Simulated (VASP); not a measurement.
Data:

```
MgF2
1.0
    4.31924     0.00000     0.00000
    0.00000     4.31924     0.00000
    0.00000     0.00000     2.88434
Mg F
2 4
Cartesian
  0.00000   0.00000   0.00000
  2.15962   2.15962   1.44217
  1.30061   1.30061   0.00000
  3.46023   0.85901   1.44217
  0.85901   3.46023   1.44217
  3.01863   3.01863   0.00000
```

The numbers are results of PBEsol GGA, VASP's PBE PAW potentials (set 64) (plane waves; VASP), not measurements. Run with 620 eV cut-off, 5×5×8 Γ-centred mesh, Gaussian smearing of 0.050 eV, potentials Mg F.

The starting cell is already compressed, at a pressure of about 30 GPa. Energy and stress use its plane-wave basis.

**Question.** The ions, cell shape and volume at an external pressure of 45.0 GPa are relaxed. Predict the relaxed structure.

**Answer.** 
```
MgF2
1.0
    4.23137     0.00000     0.00000
    0.00000     4.23137     0.00000
    0.00000     0.00000     2.83201
Mg F
2 4
Cartesian
  0.00000   0.00000   0.00000
  2.11569   2.11569   1.41601
  1.27288   1.27288   0.00000
  3.38857   0.84280   1.41601
  0.84280   3.38857   1.41601
  2.95849   2.95849   0.00000
```
Space group P4_2/mnm (136), at a tolerance of 0.03 Å.

**Question.** How do energy and volume change from the first to the last step?

**Answer.** The energy (σ→0) changes by +120.5 meV/atom and the volume by -5.8 %, in 6 ionic steps.

The compound is MgF2 in the rutile structure. This run relaxes it under an external pressure of 45 GPa. Symmetry was kept, so distortions that lower it aren't found. At this pressure rutile is not the stable phase: MgF2 transforms to denser structures on compression.
